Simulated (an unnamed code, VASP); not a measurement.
**One calculation of Nb2W, two programs**

```
Nb W
1.0
     4.14485    0.00000    0.00000
     0.00000    4.14485    0.00000
     0.00000    0.00000    2.73045
Nb W
2 1
Direct
  0.00000 0.50000 0.50000
  0.50000 0.00000 0.50000
  0.00000 0.00000 0.00000
```

Alike in both runs: task relaxation of cell and atoms; functional PBE; k mesh 4 × 4 × 6; occupations gaussian, width 0.1 eV; no spin polarisation.

```csv
,VASP,unnamed code
version,VASP 6.6.1,unnamed code
potentials or method,"VASP PAW PBE potentials, release 64 (Nb_sv, W_sv)","scalar-relativistic, plane waves, PAW"
plane-wave cutoff (eV),600,420
valence electrons in the cell,40,40
```

```tsv
	VASP	unnamed code	unnamed code less VASP
gap on the k mesh at the Fermi level, each at its own relaxed structure (eV)	none	none	-
relaxed volume (Å³/atom)	20.53	20.53	+0.007
relaxed cell length with the largest relative difference (Å)	4.428	4.428	+0.0005
energy change over the relaxation (meV/atom)	-1008	-999	+8.9
```

A gap of «none» marks a metal or a gap that the smearing closes.

Caveats: the k mesh is coarse (spacing up to 0.38 Å⁻¹), so the values aren't converged; the volume moved by over 15 %. Spin-orbit coupling is left out, which matters for the levels of W.

Time and hardware:

- unnamed code: 33 s of wall time on 1 thread of an Arm Neoverse N1, started by `dft run input.yaml --threads 1 --pin off --max-ram 2560MiB --backend cpu --events-out ev --progress --plain --runs-dir out`.

Each run was timed once on a shared host, so it is rough. The unnamed code's time covers its whole relaxation, of 9 steps. The unnamed code was a development build. These times show the scale of the cost.
